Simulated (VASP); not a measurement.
Set up this calculation in VASP 6.6.1, as the native input.

```
Task                   : single point
Functional             : PBE
Potentials or basis    : VASP PAW PBE potentials, release 64 (Li_sv, Se, Y_sv)
Cutoff                 : 520 eV
k mesh                 : 6 × 6 × 6
Occupations            : fermi-dirac, width 0.02 eV
Spin                   : no spin polarisation
Dipole correction      : no
Further INCAR settings : ALGO = Normal; EDIFF = 1e-06; NBANDS = 21
```

The structure of LiYSe2 lies in POSCAR:

```
LiYSe2
1.0
    4.0810712873     -0.1059037999      0.0000000000
   -0.1059037999      4.0810712873      0.0000000000
    0.0000000000      0.0000000000      5.5478733621
Li Se Y
1 2 1
Direct
    0.0000000000      0.0000000000      0.0000000000
    0.0000000000      0.0000000000      0.5000000000
    0.5000000000      0.5000000000      0.0000000000
    0.5000000000      0.5000000000      0.5000000000
```

The cell was built by a generator and needn't be a form met in nature.

The cell isn't the ideal one: shear_xy strain -5.2%.

One way to write it, as run:

INCAR

```
PREC = Accurate ; ENCUT = 520
EDIFF = 1E-6 ; ISMEAR = -1
SIGMA = 0.02 ; LREAL = False
LASPH = True ; NELM = 100
ALGO = Normal ; ISIF = 2
LWAVE = False ; LCHARG = True
GGA = PE ; LELF = True
LVHAR = True ; NBANDS = 21
```

KPOINTS

```
regular mesh
0
Gamma
  6 6 6
```

Potentials or basis: VASP PAW PBE potentials, release 64 (Li_sv, Se, Y_sv).

Launch:

```console
$ cat potpaw_PBE.64/Li_sv/POTCAR potpaw_PBE.64/Se/POTCAR potpaw_PBE.64/Y_sv/POTCAR > POTCAR
$ mpirun -np 1 vasp_std > vasp.out
```

It gave:

The band gap on the k mesh is 0.21 eV, direct.

Wall time 53 s on 1 thread of Intel(R) Xeon(R) Platinum 8488C (Sapphire Rapids), with other jobs on the host, peak memory 0.26 GiB.
